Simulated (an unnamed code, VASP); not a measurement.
## Ti2CO2: VASP beside the unnamed code

Wanted: the spread between two codes on one cell, functional and k mesh. Of the first pair: The structure shown is the start of the unnamed-code relaxation below; VASP solves that cell, so the two are compared at the walk's first step.

Program: the unnamed code. Level of theory: plane waves, with VASP 6.6.1 beside it; PBE with D3(BJ). Results are calculated unless marked as measured.

## (1) The structure

The cell holds 5 atoms: 1 C, 2 Ti and 2 O. Cell: a = 3.030 Å, b = 3.030 Å, c = 36.200 Å, α = 90.0°, β = 90.0°, γ = 120.0°. It derives from C1O2Ti2. Vacuum lies along c.

## (2) the unnamed code: relaxation, PBE with D3(BJ)

The unnamed code runs on its PAW soft_1 files.

The two programs are compared at the cell with which this relaxation starts, whose forces are those of its first step.

The input, input.yaml:

```yaml
crystal:
  lattice:
    - [3.03, 0.0, 0.0]
    - [-1.515, 2.6240569735, 0.0]
    - [0.0, 0.0, 36.2]
  atoms:
    - { symbol: C, position: [0.0, 0.0, 0.5] }
    - { symbol: Ti, position: [0.3333333333, 0.6666666667, 0.5359116022] }
    - { symbol: Ti, position: [0.6666666667, 0.3333333333, 0.4640883978] }
    - { symbol: O, position: [0.6666666667, 0.3333333333, 0.5621546961] }
    - { symbol: O, position: [0.3333333333, 0.6666666667, 0.4378453039] }
  periodic: [true, true, false]
kpoints:
  mp_grid: { grid: [9, 9, 1] }
hamiltonian:
  xc: pbe
  dispersion: d3bj
  pseudopotentials: { kind: paw, paw: { folder: soft_1 } }
scf:
  occupations: { method: fermi_dirac, width: 0.02 }
relax:
  f_tol: 0.01
  max_steps: 100
  cell: {}
output:
  write_density: true
  write_potential: true
  elf: true
  volumetric_format: npy
```

Run with:

```console
$ dft run input.yaml --threads 3 --pin off --max-ram 92160MiB --backend cuda --events-out ev --progress --plain --runs-dir out --devices 1 --max-vram 13GiB
```

Numbers of over 12 decimals in the logs are rounded to 6 here.

The program printed:

```text
GPUs: using 1 of 1 available (devices: 1).
Engine: dft, x86_64-unknown-linux-gnu
Pseudopotentials: kind: paw
Pseudopotential: C, paw, valence charge 4, recommended cutoff 420 eV (normal), soft_1/C.paw
Pseudopotential: Ti, paw, valence charge 12, recommended cutoff 420 eV (normal), soft_1/Ti.paw
Pseudopotential: O, paw, valence charge 6, recommended cutoff 420 eV (normal), soft_1/O.paw
Functional definition: PBE
  parameter kappa = 0.804
  parameter beta = 0.066725
  exchange = pbe_x(kappa = kappa, mu = beta*pi^2/3)
  correlation = pbe_c(beta = beta)
device memory: the entry about to start is reckoned to put 1.8 GiB on a device that reports 39.0 GiB free (of which the cap on the GPU budget leaves the run 13.0 GiB)
GPU FFT provider: cuFFT
GPU libraries: cuBLAS 13.8.2, cuFFT 12.4.0, cuSOLVER 12.3.4
Crystal: 5 atoms, lattice volume = 287.822 Å³
Basis set: ecut = 420 eV, 5557 PW (Γ), exchange–correlation on 48×48×486 points (8 copies of the dense FFT grid, shifted against one another)
Bands: 25, of which v1, the nominal top of the filled ones, is band 20 counted from 1 (19 counted from 0)
Symmetry: 12 space group operations
Space group: P-3m1 (ITA 164), of the structure as read, at distance tolerance 6.6e-5 Å
k-points: 12 of 81
Non-local potential: C, projectors of the file, l = 0: 2, l = 1: 2, l = 2: 1
Non-local potential: Ti, projectors of the file, l = 0: 3, l = 1: 2, l = 2: 3, l = 3: 1
Non-local potential: O, projectors of the file, l = 0: 2, l = 1: 2, l = 2: 1
PAW form: soft (Blöchl's): semilocal exchange-correlation on the pseudo side does not see the compensation charge
PAW one-centre angular grid: C, 110 points (default); XC on 64 Gauss nodes
PAW one-centre angular grid: Ti, 590 points (default); XC on 64 Gauss nodes
PAW one-centre angular grid: O, 110 points (default); XC on 64 Gauss nodes
Initial density: superposition of atomic densities (neutral atoms: chi_scale 0, normalization atom)
Initial wavefunctions: pseudopotential atomic-orbital guess
GPU buffer pool allocated for 139968 grid points (all kernels)
GPU transforms: local potential and band sums: pruned to the plane-wave sphere, on 24×24×243
Functional: x = pbe(κ = 0.804, μ = 0.219515), c = pbe(β = 0.066725)
SCF iter   1: F=—  HF=-6398.685535 eV  |F-HF|=—  |Δ(HF+E_count)|=         —  Δρ=9.51e-2  dr2=3.11e1  ethr=3.10e-3  ⟨swp⟩=11.4  Hψ=2145  notcnv=0
preconditioner: auto → Resta (q_TF=auto, 1.964 Å⁻¹)  ε∞=1.9  [insulator: Δε(μ)=2.797 eV  Ē_g=11.055 eV  σ=0.020 eV  W_gap=1.00  n_scr=22 (ndim 8)  ℏωp=10.7 eV  f_vac=0.778  D(μ)=0.00/eV (n_scr^D=0)  ε∞_Penn≈1.9  vacuum switching on, ρ_ref=8.9e-3 e/Å³]
SCF iter   2: F=—  HF=-6396.921591 eV  |F-HF|=—  |Δ(HF+E_count)|=    1.76e0  Δρ=1.23e-1  dr2=4.94e1  ethr=3.10e-3  ⟨swp⟩=6.0  Hψ=1107  notcnv=0  defer=12
preconditioner: auto → LDOS  [insulator: Δε(μ)=0.083 eV  Ē_g=6.947 eV  σ=0.020 eV  W_gap=0.73  n_scr=22 (ndim 8)  ℏωp=10.7 eV  f_vac=0.784  D(μ)=1.68/eV (n_scr^D=10)  ε∞_Penn≈3.4  β→1.0]
SCF iter   3: F=—  HF=-6391.740298 eV  |F-HF|=—  |Δ(HF+E_count)|=    5.18e0  Δρ=1.64e-2  dr2=1.03e0  ethr=3.10e-3  ⟨swp⟩=5.3  Hψ=931  notcnv=0
SCF iter   4: F=—  HF=-6391.592106 eV  |F-HF|=—  |Δ(HF+E_count)|=   1.48e-1  Δρ=9.75e-3  dr2=3.03e-1  ethr=2.59e-3  ⟨swp⟩=2.9  Hψ=547  notcnv=0
SCF iter   5: F=—  HF=-6391.586121 eV  |F-HF|=—  |Δ(HF+E_count)|=   5.99e-3  Δρ=6.50e-3  dr2=1.69e-1  ethr=7.58e-4  ⟨swp⟩=4.5  Hψ=736  notcnv=0
SCF iter   6: F=—  HF=-6391.554458 eV  |F-HF|=—  |Δ(HF+E_count)|=   3.17e-2  Δρ=2.78e-3  dr2=2.26e-2  ethr=4.23e-4  ⟨swp⟩=2.8  Hψ=581  notcnv=0
SCF iter   7: F=—  HF=-6391.551771 eV  |F-HF|=—  |Δ(HF+E_count)|=   2.69e-3  Δρ=8.04e-4  dr2=1.16e-3  ethr=5.66e-5  ⟨swp⟩=4.0  Hψ=706  notcnv=0
SCF iter   8: F=—  HF=-6391.551263 eV  |F-HF|=—  |Δ(HF+E_count)|=   5.08e-4  Δρ=3.50e-4  dr2=1.87e-4  ethr=2.91e-6  ⟨swp⟩=3.8  Hψ=831  notcnv=0
SCF iter   9: F=—  HF=-6391.551023 eV  |F-HF|=—  |Δ(HF+E_count)|=   2.41e-4  Δρ=1.69e-4  dr2=6.34e-5  ethr=4.68e-7  ⟨swp⟩=3.1  Hψ=729  notcnv=0
SCF iter  10: F=—  HF=-6391.551465 eV  |F-HF|=—  |Δ(HF+E_count)|=   4.43e-4  Δρ=4.81e-5  dr2=3.81e-6  ethr=1.58e-7  ⟨swp⟩=3.9  Hψ=705  notcnv=0
SCF iter  11: F=-6391.551464 eV  HF=-6391.551464 eV  |F-HF|=1.74e-8  |Δ(HF+E_count)|=   1.56e-6  Δρ=5.03e-6  dr2=4.48e-8  ethr=2.50e-10  ⟨swp⟩=14.0  Hψ=3340  notcnv=0
SCF 1 converged in 11 iterations: F = -6391.551464 eV  dr2 = 4.48e-8
  greatest PAW one-centre occupation: 0.999 electrons in one spin orbital (limit 2), on the Ti atom at site 2 (counted from 0), in its partial waves of l = 0
relax step   1: F+E_penalty+E_count = -6391.55146359 eV  Δ(F+E_penalty+E_count) = +0.000e0 eV  max|allowed force component| = 6.889e-1 eV/Å  Δτ_max = 0.0000 Å  P = -4.284 N/m  Ω = 287.822 Å³  fix = [c, alpha, beta]  reactions: c +0.000 N/m  (11 SCF iters, dr2 threshold 1.00e-7 eV, accepted)
[...]
relax step   6: F+E_penalty+E_count = -6391.59053585 eV  Δ(F+E_penalty+E_count) = -2.968e-5 eV  max|allowed force component| = 1.579e-3 eV/Å  Δτ_max = 0.0002 Å  P = +0.006 N/m  Ω = 284.088 Å³  energy of the carried Pulay correction = +2.630e-5 eV  fix = [c, alpha, beta]  reactions: c +0.000 N/m  (6 SCF iters, dr2 threshold 3.19e-9 eV, accepted)
[...]
relax step   7: F+E_penalty+E_count = -6391.59050536 eV  Δ(F+E_penalty+E_count) = +3.049e-5 eV  max|allowed force component| = 1.582e-3 eV/Å  Δτ_max = 0.0000 Å  P = +0.005 N/m  Ω = 284.088 Å³  fix = [c, alpha, beta]  reactions: c +0.000 N/m  stress off target by 5.34e-3 N/m on what of the cell is left free  SCF on the basis re-selected at this cell (its energy is not comparable with the rows above)  (6 SCF iters)
basis re-selected at this cell: Δ(F+E_penalty+E_count) = +3.049e-5 eV, ΔP = -0.000 N/m vs the last step (what re-selecting the basis moved, of the pressure what is left beyond the Pulay correction that the steps carried, after the strain that the cell walked since its last selection, with what the two solves' SCF thresholds leave and, on support functions, any second-order correction that the steps lacked; it is no m [...]
WARN: The output density's exchange-correlation potential varies sharply where the density is thin. Do not read a vacuum level from v_tot or v_xc, or from such a field of the output density. On a cell that repeats whose density bears no net charge and no dipole along the vacuum's axis use v_es (v_loc + v_h of the components); under efield.dipole_correction with no amplitude use v_es + v_field, which holds any externa [...]
SCF converged after 6 iterations
Free energy (F): -6391.590505 eV
Harris-Foulkes:  -6391.590505 eV  (|F-HF|=7.28e-11)
Internal energy: -6391.590495 eV  (E = F + TS)
E sigma→0 (E₀):  -6391.590500 eV
Entropy (-TS):   -0.000010 eV (-0.002 meV/atom)
Fermi energy:    -5.684859 eV
--- Per-component energies (eV) ---
  E_band       = -1036.443751
  E_kinetic    = 982.901191
  E_local      = -134574.513824  (includes V_loc(G=0)·N_el)
  E_nonlocal   = 244.545691
  E_hartree    = 66640.493287
  E_xc         = -424.967484
  E_vxc        = -534.898469  (∫ρ·V_xc dr)
  E_paw        = -2505.616158  (= ΣΔE_a)
  E_vpaw       = -435.466229  (= ΣTr[D̂ρ^β])
  E_aug_tail   = 0.001440  (compensation charges beyond the density's cutoff)
  E_ewald      = 63246.737449
  E_disp       = -1.172088  (pairwise vdW)
  E_smearing   = -0.000010  (= −TS)
  E_closure    = -0.000000  (closes the sum)
  Σ components = -6391.590505   (vs F -6391.590505, Δ=0.00e0)
--- Forces (eV/Å), atoms counted from 1 ---
  atom   1  C      0.00000000     0.00000000     0.00000000
  atom   2  Ti    -0.00000000    -0.00000000     0.00158200
  atom   3  Ti     0.00000000     0.00000000    -0.00158200
  atom   4  O      0.00000000    -0.00000000    -0.00057206
  atom   5  O     -0.00000000     0.00000000     0.00057206
  max |Σ_I F_I| component: 6.94e-18 eV/Å
--- 2D stress c σ (N/m, compression-positive) ---
        0.005338       0.000000       0.000000
       -0.000000       0.005338      -0.000000
        0.000000      -0.000000       0.000000
  P = ½ c Tr σ = 0.0053 N/m
--- Band table (eV; the first three rows and the last of 12) ---
  k-point 0: bands = [... 16 lower, -10.3484, -6.9724, -5.8338, -5.8338, -5.1739, -5.1739, -4.3456, -4.3456, ... 1 higher]
  k-point 1: bands = [... 16 lower, -10.0581, -6.9807, -6.7971, -6.5101, -5.0261, -4.5782, -4.3489, -4.2141, ... 1 higher]
  k-point 2: bands = [... 16 lower, -9.7348, -8.4594, -7.1564, -7.0768, -5.2126, -4.4011, -4.0481, -3.5436, ... 1 higher]
  k-point 11: bands = [... 16 lower, -9.9219, -9.0072, -8.7019, -8.7019, -4.6457, -4.2170, -4.2170, -3.3946, ... 1 higher]
  the weakly bound empty levels are not read free of the cell's end (no_gap_told)
--- Relaxed structure (5 steps of the walk, 5 accepted, 2 SCFs on fresh bases) ---
  F+E_penalty+E_count = -6391.59050536 eV   max|allowed force component| = 1.582e-3 eV/Å   (the final SCF, on the basis selected at the relaxed cell)
  cell:  # Å, volume = 284.0878 Å³
    - [3.010279, 0.0, 0]
    - [-1.505139, 2.606978, 0]
    - [0, 0, 36.2]
  atoms:
    - { symbol: C, position: [0, 0, 0.500000] }
    - { symbol: Ti, position: [0.333333, 0.666667, 0.535949] }
    - { symbol: Ti, position: [0.666667, 0.333333, 0.464051] }
    - { symbol: O, position: [0.666667, 0.333333, 0.561197] }
    - { symbol: O, position: [0.333333, 0.666667, 0.438803] }
```

Elapsed: 20 s, on 1 × NVIDIA H100 80GB HBM3 (shared by up to 6 runs) with 3 threads of AMD EPYC 7R13 (Zen 3), shared host; peak memory 1 GiB.

Reading the cycles: dr2 is the Hartree energy of the density residual (eV), the measure of convergence; HF is the Harris–Foulkes estimate of the energy, which meets the free energy F at convergence.

## (3) VASP: single point, PBE with D3(BJ), start cell, pair 1

The same cell, functional, mesh and smearing now go to VASP, with its own data sets.

Lines of VASP's logs that name or quote its potential files are left out.

The input, INCAR:

```
SYSTEM = Ti2CO2
PREC = Accurate
ENCUT = 520
EDIFF = 1E-06
NELM = 120
ISMEAR = -1
SIGMA = 0.02
LREAL = .FALSE.
ALGO = Normal
GGA = PE
IVDW = 12
NBANDS = 26
LASPH = .TRUE.
LORBIT = 11
LWAVE = .FALSE.
LCHARG = .FALSE.
ISIF = 2
LDIPOL = .TRUE.
IDIPOL = 3
DIPOL = 0.5 0.5 0.5
LVHAR = .TRUE.
GGA_COMPAT = .FALSE.
EFERMI = MIDGAP
NELMDL = -8
KPAR = 2
```

The input, POSCAR:

```
Ti2CO2
1.0
    3.0300000000      0.0000000000      0.0000000000
   -1.5150000000      2.6240570000      0.0000000000
    0.0000000000      0.0000000000     36.2000000000
C Ti O
1 2 2
Direct
    0.0000000000      0.0000000000      0.5000000000
    0.3333333333      0.6666666667      0.5359116022
    0.6666666667      0.3333333333      0.4640883978
    0.6666666667      0.3333333333      0.5621546961
    0.3333333333      0.6666666667      0.4378453039
```

The input, KPOINTS:

```
Automatic mesh
0
Gamma
9 9 1
0 0 0
```

Potentials, in the order of the species: C, Ti_sv and O (PBE family, release 64).

Run with:

```console
$ mpirun -np 2 vasp_std
```

The program printed:

```text
[banner, memory and clock lines left out]
running    2 mpi-ranks, on    1 nodes
 distrk:  each k-point on    1 cores,    2 groups
 distr:  one band on    1 cores,    1 groups

 POSCAR found type information on POSCAR C TiO
 POSCAR found :  3 types and       5 ions
 LDA part: xc-table for (Slater+PW92), standard interpolation
 POSCAR, INCAR and KPOINTS ok, starting setup
 FFT: planning ... GRIDC
 FFT: planning ... GRID_SOFT
 FFT: planning ... GRID
 WAVECAR not read
 entering main loop
       N       E                     dE             d eps       ncg     rms          rms(c)
DAV:   1     0.436358554736E+03    0.43636E+03   -0.19946E+04   784   0.129E+03
DAV:   2     0.179250707680E+02   -0.41843E+03   -0.41081E+03   796   0.381E+02
DAV:   3    -0.529958455133E+02   -0.70921E+02   -0.69773E+02   912   0.152E+02
DAV:   4    -0.590345825086E+02   -0.60387E+01   -0.60298E+01   970   0.425E+01
DAV:   5    -0.594347103439E+02   -0.40013E+00   -0.40011E+00   894   0.788E+00
DAV:   6    -0.594435022355E+02   -0.87919E-02   -0.87917E-02   944   0.152E+00
DAV:   7    -0.594438950722E+02   -0.39284E-03   -0.39283E-03   902   0.234E-01
DAV:   8    -0.594439001693E+02   -0.50971E-05   -0.50972E-05   952   0.338E-02    0.279E+01
DAV:   9    -0.467196048439E+02    0.12724E+02   -0.12630E+02   828   0.887E+01    0.134E+01
DAV:  10    -0.456017137379E+02    0.11179E+01   -0.38440E+01   816   0.418E+01    0.822E+00
DAV:  11    -0.450959539053E+02    0.50576E+00   -0.61707E+00   802   0.211E+01    0.296E+00
DAV:  12    -0.450252280590E+02    0.70726E-01   -0.63895E-01   924   0.609E+00    0.126E+00
DAV:  13    -0.450270506410E+02   -0.18226E-02   -0.26914E-01   802   0.422E+00    0.832E-01
DAV:  14    -0.450153470612E+02    0.11704E-01   -0.84760E-02   826   0.221E+00    0.123E-01
[...]
DAV:  21    -0.450154095768E+02   -0.13660E-03   -0.67550E-06   608   0.189E-02    0.312E-03
DAV:  22    -0.450155242425E+02   -0.11467E-03   -0.69117E-06   596   0.817E-03    0.150E-03
DAV:  23    -0.450155493814E+02   -0.25139E-04   -0.75575E-07   444   0.452E-03    0.775E-04
DAV:  24    -0.450155700640E+02   -0.20683E-04   -0.10747E-06   482   0.443E-03    0.106E-03
DAV:  25    -0.450155743887E+02   -0.43247E-05   -0.14294E-07   348   0.278E-03    0.408E-04
DAV:  26    -0.450155761051E+02   -0.17164E-05   -0.41858E-08   324   0.114E-03    0.247E-04
DAV:  27    -0.450155771101E+02   -0.10050E-05   -0.34584E-08   332   0.132E-03    0.169E-04
DAV:  28    -0.450155773817E+02   -0.27160E-06   -0.99024E-09   318   0.669E-04
   1 F= -.46168520E+02 E0= -.46168513E+02  d E =-.143957E-04
```

Hardware: 2 MPI ranks of Intel Xeon Platinum 8375C at 2.90GHz (Ice Lake), shared host.

OUTCAR, selected parts (step 3):

```text
ion  position               nearest neighbor table
   1  0.000  0.000  0.500-   2 2.18   3 2.18   3 2.18   2 2.18   3 2.18   2 2.18
   2  0.333  0.667  0.536-   4 1.99   4 1.99   4 1.99   1 2.18   1 2.18   1 2.18
   3  0.667  0.333  0.464-   5 1.99   5 1.99   5 1.99   1 2.18   1 2.18   1 2.18
   4  0.667  0.333  0.562-   2 1.99   2 1.99   2 1.99
   5  0.333  0.667  0.438-   3 1.99   3 1.99   3 1.99

  LATTYP: Found a hexagonal cell.
 ALAT       =     3.0300000000
 C/A-ratio  =    11.9471947195

 Subroutine GETGRP returns: Found 12 space group operations
 (whereof 12 operations were pure point group operations)

The static configuration has the point symmetry D_3d.

 Found     12 irreducible k-points:

   k-points           NKPTS =     12   k-points in BZ     NKDIM =     12   number of bands    NBANDS=     26

   dimension x,y,z NGX =    24 NGY =   24 NGZ =  270
   dimension x,y,z NGXF=    48 NGYF=   48 NGZF=  540

   ENCUT  =  520.0 eV  38.22 Ry    6.18 a.u.   5.63  5.63 67.31*2*pi/ulx,y,z

   NELECT =      40.0000    total number of electrons

 k-points in reciprocal lattice and weights: Automatic mesh
   0.00000000  0.00000000  0.00000000       0.012
   0.11111111  0.00000000  0.00000000       0.074
   0.22222222 -0.00000000  0.00000000       0.074
   0.33333333 -0.00000000  0.00000000       0.074
   0.44444444 -0.00000000  0.00000000       0.074
   0.11111111  0.11111111  0.00000000       0.074
   0.22222222  0.11111111  0.00000000       0.148
   0.33333333  0.11111111  0.00000000       0.148
   0.44444444  0.11111111  0.00000000       0.074
   0.22222222  0.22222222  0.00000000       0.074
   0.33333333  0.22222222  0.00000000       0.148
   0.33333333  0.33333333  0.00000000       0.025

 dipolmoment           0.000000      0.000000      0.000000 electrons x Angstroem

 average (electrostatic) potential at core
       1 -57.4469       2 -85.4255       3 -85.4255       4 -79.3420       5 -79.3420

 E-fermi :  -3.5729

 k-point     1 :       0.0000    0.0000    0.0000
  band No.  band energies     occupation
    ...
     16      -7.9986      2.00000
     17      -7.9020      2.00000
     18      -4.7483      2.00000
     19      -3.7144      1.99831
     20      -3.7144      1.99831
     21      -3.0093      0.00000
     22      -3.0093      0.00000
     23      -2.1935      0.00000
     24      -2.1706      0.00000
     25      -2.1706      0.00000
    ...

 k-point     2 :       0.1111    0.0000    0.0000
  band No.  band energies     occupation
    ...
     16      -7.9473      2.00000
     17      -7.6118      2.00000
     18      -4.8139      2.00000
     19      -4.5838      2.00000
     20      -4.3485      2.00000
     21      -2.8805      0.00000
     22      -2.4540      0.00000
     23      -2.1784      0.00000
     24      -2.0400      0.00000
     25      -1.7315      0.00000
    ...

 k-point     3 :       0.2222   -0.0000    0.0000
  band No.  band energies     occupation
    ...
     16      -7.8420      2.00000
     17      -7.3215      2.00000
     18      -6.2508      2.00000
     19      -4.9724      2.00000
     20      -4.8643      2.00000
     21      -3.0792      0.00000
     22      -2.2440      0.00000
     23      -1.9008      0.00000
     24      -1.4186      0.00000
     25      -1.2890      0.00000
    ...

 Edisp (eV)   -1.15294

  Total      -1.90733    -1.90733    -1.57293    -0.00000     0.00000    -0.00000
  in kB     -10.61724   -10.61724    -8.75577    -0.00000     0.00000    -0.00000
  external pressure =      -10.00 kB  Pullay stress =        0.00 kB

  energy-cutoff  :      520.00
  volume of cell :      287.82
      direct lattice vectors                 reciprocal lattice vectors
     3.030000000  0.000000000  0.000000000     0.330033003  0.190544641  0.000000000
    -1.515000000  2.624057000  0.000000000     0.000000000  0.381089283  0.000000000
     0.000000000  0.000000000 36.200000000     0.000000000  0.000000000  0.027624309

 POSITION                                       TOTAL-FORCE (eV/Angst)
 -----------------------------------------------------------------------------------
      0.00000      0.00000     18.10000         0.000000      0.000000     -0.000000
     -0.00000      1.74937     19.40000        -0.000000     -0.000000      0.520557
      1.51500      0.87469     16.80000         0.000000      0.000000     -0.520557
      1.51500      0.87469     20.35000        -0.000000      0.000000     -0.637312
     -0.00000      1.74937     15.85000         0.000000     -0.000000      0.637312
 -----------------------------------------------------------------------------------
    total drift:                                0.000000     -0.000000      0.000000

  FREE ENERGIE OF THE ION-ELECTRON SYSTEM (eV)
  ---------------------------------------------------
  free  energy   TOTEN  =       -46.1685199358 eV

  energy  without entropy=      -46.1685055401  energy(sigma->0) =      -46.16851274

 vacuum level on the upper side and lower side of the slab         2.474         2.474

 total charge
# of ion       s       p       d       tot
------------------------------------------
    1        0.887   1.535   0.000   2.422
    2        2.202   6.259   1.824  10.285
    3        2.202   6.259   1.824  10.285
    4        1.578   3.432   0.000   5.009
    5        1.578   3.432   0.000   5.009
--------------------------------------------------
tot          8.447  20.916   3.649  33.011

[... 3 further parts left out ...]
```

## (4) Differences

Known differences besides the potentials themselves: the unnamed code cuts the interaction across the vacuum, VASP repeats the sheet with a dipole correction (LDIPOL); the cutoff is 420 eV in the unnamed code and 520 eV in VASP. Total energies have different zeros and are not compared.

Forces (eV/Å; atoms numbered as in POSCAR):

```csv
atom,"unnamed code x, y, z","VASP x, y, z"
C1,"0.000, 0.000, 0.000","0.000, 0.000, 0.000"
Ti2,"0.000, 0.000, 0.552","0.000, 0.000, 0.521"
Ti3,"0.000, 0.000, -0.552","0.000, 0.000, -0.521"
O4,"0.000, 0.000, -0.689","0.000, 0.000, -0.637"
O5,"0.000, 0.000, 0.689","0.000, 0.000, 0.637"
```

The forces differ by 22 meV/Å r.m.s., which is 7.4 % of the r.m.s. force of 0.300 eV/Å (both taken over all components). Where the cell holds vacuum, a pressure given here is an average over it and none of the material.

## (5) the unnamed code: relaxation, PBE with D3(BJ)

This run makes the geometry at which the two programs are then compared.

The structure compared here is the end of the unnamed-code relaxation.

This is the run of step 2 again, met here at its other cell.

(Continued in part 2 of 2.)

[Lines on the potential files, build, host, timing and source positions are cut from VASP's logs without a mark.]

[Logs are printed without paths, hosts, clocks, repeated set-up lines and the standing remarks that a program may print on its own settings, such as how far it seeks lower states.]

[Hosts, paths, dates, database ids (printed as entryN), source tags and the programs' standing remarks are cut or masked in the printed files.]

[VASP runs that did not converge can be left out without a line of their own.]
